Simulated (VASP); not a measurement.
These are LDA (Ceperley-Alder, Perdew-Zunger), VASP's LDA PAW potentials (set 64) (plane waves; VASP) values and carry that method's errors.

A VASP calculation is set up with these files.

INCAR:
```
# general
SYSTEM  = Pt3Ti
PREC    = Accurate
ENCUT   = 500
LREAL   = .FALSE.
LASPH   = .TRUE.

# electronic loop
EDIFF   = 1E-6
NELM    = 100
ALGO    = Normal
LMAXMIX = 6

# smearing
ISMEAR  = 1
SIGMA   = 0.1

# ions
IBRION  = 2
NSW     = 40
ISIF    = 3
EDIFFG  = -0.02
PSTRESS = 50

# output
LWAVE   = .FALSE.
LCHARG  = .FALSE.
```

File KPOINTS:
```
kpoints
0
Gamma
8 8 8
0 0 0
```

### POSCAR
```
Pt3Ti
1
    3.8759277624     0.0000000000     0.0000000000
    0.0000000000     3.8759277624     0.0000000000
    0.0000000000     0.0000000000     3.8759277624
Ti Pt
1 3
Direct
  0.0000000000   0.0000000000   0.0000000000
  0.0000000000   0.5000000000   0.5000000000
  0.5000000000   0.0000000000   0.5000000000
  0.5000000000   0.5000000000   0.0000000000
```

POTCAR, in this order: Ti_sv Pt (LDA.64 set). Program: vasp_std.

What will the output report for the number of irreducible k-points (NKPTS), largest plane-wave count, number of space-group operations, FFT grid (NGX, NGY, NGZ)?

```
Property                                       Value
--------------------------------------  ------------
number of irreducible k-points (NKPTS)            35
largest plane-wave count                        1498
number of space-group operations                  48
FFT grid (NGX, NGY, NGZ)                28 × 28 × 28
```

The compound is Pt3Ti in the L1_2 structure. This run relaxes it under an external pressure of 5 GPa. Symmetry was kept, so distortions that lower it aren't found.
